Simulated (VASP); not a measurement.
All values below come from PBE GGA, VASP's PBE PAW potentials (set 64) (plane waves; VASP 6.6.1).

The input files of a VASP run:

**KPOINTS**
```
kpoints
0
G
8 8 8
```

**POSCAR**
```
SrO
1
    0.0000000000     2.5958893114     2.5958893114
    2.6023952996    -0.0065059882     2.6023952996
    2.6023952996     2.6023952996    -0.0065059882
Sr O
1 1
Direct
  0.0000000000   0.0000000000   0.0000000000
  0.5000000000   0.5000000000   0.5000000000
```

### INCAR
```
! general
SYSTEM =SrO
PREC   =Accurate
ENCUT  =600
LREAL  =.False.
LASPH  =.True.   ! aspherical one-centre terms

! electronic loop
EDIFF  =1E-7
NELM   =100
ALGO   =Normal   ! blocked Davidson
LMAXMIX=4

! smearing
ISMEAR =0   ! Gaussian
SIGMA  =0.05   ! width (eV)

! functional
GGA    =PE   ! PBE

! ions
IBRION =2   ! conjugate gradients
NSW    =30   ! most ionic steps
ISIF   =2   ! forces and stress, cell fixed
EDIFFG =-0.01

! output
LWAVE  =.False.
LCHARG =.False.
```

POTCAR, in this order: Sr_sv O (PBE.64 set). Program: vasp_std.

What VASP printed:

**OUTCAR**
```
 ion  position               nearest neighbor table
   1  0.000  0.000  0.000-   2 2.60   2 2.60   2 2.60   2 2.60   2 2.60   2 2.60
   2  0.500  0.500  0.500-   1 2.60   1 2.60   1 2.60   1 2.60   1 2.60   1 2.60
  LATTYP: Found a body centered orthorhombic cell.
 ALAT       =     3.6711418706
 B/A-ratio  =     1.0050125313
 C/A-ratio  =     1.4177579572
 Subroutine PRICEL returns:
 Original cell was already a primitive cell.
 Subroutine GETGRP returns: Found  8 space group operations
The static configuration has the point symmetry D_2h.
The dynamic configuration has the point symmetry D_2h.
 Subroutine INISYM returns: Found  8 space group operations
 Subroutine IBZKPT returns following result:
 Found     95 irreducible k-points:

 Following reciprocal coordinates:
            Coordinates               Weight
  0.000000  0.000000  0.000000      1.000000
  0.125000  0.000000  0.000000      4.000000
  0.250000  0.000000  0.000000      4.000000
  0.375000  0.000000 -0.000000      4.000000
  0.500000  0.000000  0.000000      2.000000
  0.000000  0.125000 -0.000000      4.000000
  0.125000  0.125000  0.000000      4.000000
  0.250000  0.125000  0.000000      8.000000
  0.375000  0.125000  0.000000      8.000000
  0.500000  0.125000  0.000000      8.000000
 -0.375000  0.125000  0.000000      8.000000
 -0.250000  0.125000  0.000000      8.000000
 -0.125000  0.125000  0.000000      8.000000
  0.000000  0.250000 -0.000000      4.000000
  0.125000  0.250000  0.000000      8.000000
  0.250000  0.250000  0.000000      4.000000
  0.375000  0.250000  0.000000      8.000000
  0.500000  0.250000  0.000000      8.000000
 -0.375000  0.250000  0.000000      8.000000
 -0.250000  0.250000  0.000000      8.000000
 -0.125000  0.250000  0.000000      8.000000
  0.000000  0.375000 -0.000000      4.000000
...
```

### OSZICAR
```
       N       E                     dE             d eps       ncg     rms          rms(c)
DAV:   1     0.820285554025E+02    0.82029E+02   -0.93837E+03  2280   0.145E+03
DAV:   2    -0.102185030386E+02   -0.92247E+02   -0.85111E+02  3024   0.264E+02
DAV:   3    -0.141405042506E+02   -0.39220E+01   -0.38989E+01  3032   0.529E+01
DAV:   4    -0.142526788505E+02   -0.11217E+00   -0.11214E+00  3176   0.794E+00
DAV:   5    -0.142542348509E+02   -0.15560E-02   -0.15560E-02  3016   0.790E-01    0.157E+01
DAV:   6    -0.121817264782E+02    0.20725E+01   -0.10635E+01  2692   0.241E+01    0.189E+01
DAV:   7    -0.120632813526E+02    0.11845E+00   -0.63467E-01  2872   0.702E+00    0.107E+01
DAV:   8    -0.120551681804E+02    0.81132E-02   -0.14172E-01  2440   0.422E+00    0.772E-01
DAV:   9    -0.120557455417E+02   -0.57736E-03   -0.13738E-02  3276   0.986E-01    0.221E-01
DAV:  10    -0.120564557529E+02   -0.71021E-03   -0.11373E-03  2440   0.347E-01    0.576E-02
DAV:  11    -0.120565770431E+02   -0.12129E-03   -0.20756E-04  2744   0.127E-01    0.437E-02
DAV:  12    -0.120565955962E+02   -0.18553E-04   -0.28748E-05  2424   0.542E-02    0.261E-02
DAV:  13    -0.120565937376E+02    0.18587E-05   -0.39548E-06  2884   0.238E-02    0.256E-03
DAV:  14    -0.120565935685E+02    0.16904E-06   -0.55450E-07  2684   0.709E-03    0.160E-03
DAV:  15    -0.120565935907E+02   -0.22221E-07   -0.45713E-08  1528   0.216E-03
   1 F= -.12056594E+02 E0= -.12056594E+02  d E =-.120566E+02
```

File OUTCAR:
```
------------------------ aborting loop because EDIFF is reached ----------------------------------------
  FORCE on cell =-STRESS in cart. coord.  units (eV):
  Direction    XX          YY          ZZ          XY          YZ          ZX
  --------------------------------------------------------------------------------------
  Total       -0.0138780     -0.0135322     -0.0135322      0.0000000      0.0596854      0.0000000
  in kB       -0.6308002     -0.6150795     -0.6150795      0.0000000      2.7128845      0.0000000
  external PRESSURE =      -0.6203197 kB  Pullay stress =       0.0000000 kB
  volume of cell :       35.25
      direct lattice vectors                 reciprocal lattice vectors
     0.000000000  2.595889311  2.595889311    -0.192130688  0.192612219  0.192612219
     2.602395300 -0.006505988  2.602395300     0.192130688 -0.191651559  0.191651559
     2.602395300  2.602395300 -0.006505988     0.192130688  0.191651559 -0.191651559
  FREE ENERGIE OF THE ION-ELECTRON SYSTEM (eV)
  ---------------------------------------------------
  free  energy   TOTEN  =       -12.0565935907 eV

  energy  without entropy=      -12.0565935907  energy(sigma->0) =      -12.05659359

 reached required accuracy - stopping structural energy minimisation
```
(Selected blocks of OUTCAR.)

The compound is SrO in the rock salt structure. This cell was strained or had an atom moved on purpose.
